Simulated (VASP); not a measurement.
Method: optB86b-vdW, VASP's PBE PAW potentials (set 64) (plane waves; VASP).

VASP ran on this input.

File POSCAR:
```
Mg2Ge
1
    0.0000000000     3.1746179981     3.1746179981
    3.1746179981     0.0000000000     3.1746179981
    3.1746179981     3.1746179981     0.0000000000
Mg Ge
2 1
Direct
  0.2500000000   0.2500000000   0.2500000000
  0.7500000000   0.7500000000   0.7500000000
  0.0000000000   0.0000000000   1.0000000000
```

### INCAR
```
AGGAC=0.0
ALGO=Normal
EDIFF=1E-6
EDIFFG=-0.02
ENCUT=520
GGA=MK
IBRION=2
ISIF=3
ISMEAR=1
LASPH=.TRUE.
LCHARG=.FALSE.
LMAXMIX=4
LREAL=.FALSE.
LUSE_VDW=.TRUE.
LWAVE=.FALSE.
NELM=100
NSW=60
PARAM1=0.1234
PARAM2=1.0
PREC=Accurate
SIGMA=0.1
SYSTEM=Mg2Ge
```

KPOINTS:
```
Automatic mesh
0
Gamma
8 8 8
0 0 0
```

POTCAR, in this order: Mg Ge_d (PBE.64 set). Program: vasp_std.

The resulting files:

### OSZICAR
```
       N       E                     dE             d eps       ncg     rms          rms(c)
DAV:   1     0.883460374121E+02    0.88346E+02   -0.92368E+03   789   0.234E+03
DAV:   2     0.812148402292E+01   -0.80225E+02   -0.77475E+02   789   0.432E+02
DAV:   3    -0.254547311988E+01   -0.10667E+02   -0.10585E+02   969   0.102E+02
DAV:   4    -0.285144726085E+01   -0.30597E+00   -0.30590E+00   849   0.189E+01
DAV:   5    -0.285852848369E+01   -0.70812E-02   -0.70810E-02   940   0.308E+00    0.336E+00
DAV:   6    -0.241642855327E+01    0.44210E+00   -0.68170E-01   919   0.496E+00    0.173E+00
DAV:   7    -0.233907678288E+01    0.77352E-01   -0.31482E-01   919   0.390E+00    0.561E-01
DAV:   8    -0.234238270141E+01   -0.33059E-02   -0.19091E-02   899   0.247E+00    0.138E-01
DAV:   9    -0.234241254104E+01   -0.29840E-04   -0.14661E-03   949   0.754E-01    0.250E-02
DAV:  10    -0.234244323577E+01   -0.30695E-04   -0.67069E-05   839   0.772E-02    0.115E-02
DAV:  11    -0.234245069349E+01   -0.74577E-05   -0.13888E-05   819   0.312E-02    0.229E-03
DAV:  12    -0.234245092960E+01   -0.23611E-06   -0.97342E-07   682   0.101E-02
   1 F= -.23424509E+01 E0= -.23425215E+01  d E =-.234245E+01
       N       E                     dE             d eps       ncg     rms          rms(c)
DAV:   1    -0.236432932934E+01   -0.21879E-01   -0.28713E-01   929   0.103E+01    0.801E-01
DAV:   2    -0.234852345215E+01    0.15806E-01   -0.26780E-02   899   0.291E+00    0.405E-01
DAV:   3    -0.234428337368E+01    0.42401E-02   -0.57135E-03   919   0.119E+00    0.119E-01
DAV:   4    -0.234381920270E+01    0.46417E-03   -0.42301E-04   909   0.341E-01    0.420E-02
DAV:   5    -0.234380611153E+01    0.13091E-04   -0.12802E-05   894   0.370E-02    0.152E-02
DAV:   6    -0.234380577819E+01    0.33334E-06   -0.20087E-06   438   0.276E-02
   2 F= -.23438058E+01 E0= -.23438764E+01  d E =-.135485E-02
```

OUTCAR:
```
------------------------ aborting loop because EDIFF is reached ----------------------------------------
  FORCE on cell =-STRESS in cart. coord.  units (eV):
  Direction    XX          YY          ZZ          XY          YZ          ZX
  --------------------------------------------------------------------------------------
  Total        0.0229165      0.0229165      0.0229165      0.0000000     -0.0000000     -0.0000000
  in kB        0.5674427      0.5674427      0.5674427      0.0000000     -0.0000000     -0.0000000
  external PRESSURE =       0.5674427 kB  Pullay stress =       0.0000000 kB
  volume of cell :       64.70
      direct lattice vectors                 reciprocal lattice vectors
    -0.000000000  3.186414929  3.186414929    -0.156916162  0.156916162  0.156916162
     3.186414929  0.000000000  3.186414929     0.156916162 -0.156916162  0.156916162
     3.186414929  3.186414929  0.000000000     0.156916162  0.156916162 -0.156916162
  FREE ENERGIE OF THE ION-ELECTRON SYSTEM (eV)
  ---------------------------------------------------
  free  energy   TOTEN  =        -2.3438057782 eV

  energy  without entropy=       -2.3440175811  energy(sigma->0) =       -2.34387638

 reached required accuracy - stopping structural energy minimisation
```
(Selected blocks of OUTCAR.)

CONTCAR:
```
Mg2Ge
   1.00000000000000
    -0.0000000000000000    3.1864149290505086    3.1864149290505086
     3.1864149290505086    0.0000000000000000    3.1864149290505086
     3.1864149290505086    3.1864149290505086    0.0000000000000000
  Mg              Ge
     2     1
Direct
     0.2500000000000000    0.2500000000000000    0.2500000000000000
     0.7500000000000000    0.7500000000000000    0.7500000000000000
     1.0000000000000000    1.0000000000000000    0.0000000000000000
```

The compound is Mg2Ge in the antifluorite structure. This run relaxes it. Symmetry was kept, so distortions that lower it aren't found. The start is the result of an earlier pass.
